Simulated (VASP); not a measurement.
A convergence study with VASP on Li (bcc): a few settings are varied, all else stays as given below, so the limit is that of these other settings. The cell's lengths are 1 % over those of the tabulated start, so it is off equilibrium.

```xyz
1
Lattice="-1.7625 1.7625 1.7625 1.7625 -1.7625 1.7625 1.7625 1.7625 -1.7625" Properties=species:S:1:pos:R:3 pbc="T T T"
Li     0.0000     0.0000     0.0000
```

All values below come from PBE GGA, VASP's PBE PAW potentials (set 64) (plane waves; VASP). The last row used: 900 eV cut-off, 12×12×12 Γ-centred mesh, first-order Methfessel-Paxton smearing of 0.10 eV, potentials Li.

Energies of different potentials or hybrids have different zeros.

```json
[
 {"setting": "ENCUT = 300, POTCAR Li_sv", "E (eV/atom)": "[?]", "pressure (GPa)": "[?]", "plane waves": "276"},
 {"setting": "ENCUT = 400, POTCAR Li_sv", "E (eV/atom)": "-1.9053", "pressure (GPa)": "-4.17", "plane waves": "420"},
 {"setting": "ENCUT = 520, POTCAR Li_sv", "E (eV/atom)": "-1.8951", "pressure (GPa)": "-0.98", "plane waves": "606"},
 {"setting": "ENCUT = 900, POTCAR Li_sv", "E (eV/atom)": "-1.8950", "pressure (GPa)": "-0.93", "plane waves": "1409"},
 {"setting": "ENCUT = 300, POTCAR Li", "E (eV/atom)": "-1.8898", "pressure (GPa)": "-0.87", "plane waves": "276"},
 {"setting": "ENCUT = 400, POTCAR Li", "E (eV/atom)": "[?]", "pressure (GPa)": "-0.87", "plane waves": "420"},
 {"setting": "ENCUT = 520, POTCAR Li", "E (eV/atom)": "-1.8900", "pressure (GPa)": "-0.87", "plane waves": "606"},
 {"setting": "ENCUT = 700, POTCAR Li", "E (eV/atom)": "-1.8901", "pressure (GPa)": "-0.88", "plane waves": "947"},
 {"setting": "ENCUT = 900, POTCAR Li", "E (eV/atom)": "-1.8901", "pressure (GPa)": "-0.88", "plane waves": "1409"}
]
```

Problem. What belongs in the gaps?

Solution. 
- ENCUT = 400, POTCAR Li, E (eV/atom): -1.8899
- ENCUT = 300, POTCAR Li_sv, E (eV/atom): -2.3264
- ENCUT = 300, POTCAR Li_sv, pressure (GPa): -8.10

Left out are rungs that failed or repeat a setting and relaxations that didn't move; long series are thinned to 24 rows.

The compound is Li in the bcc structure. The cell was not relaxed at this level.
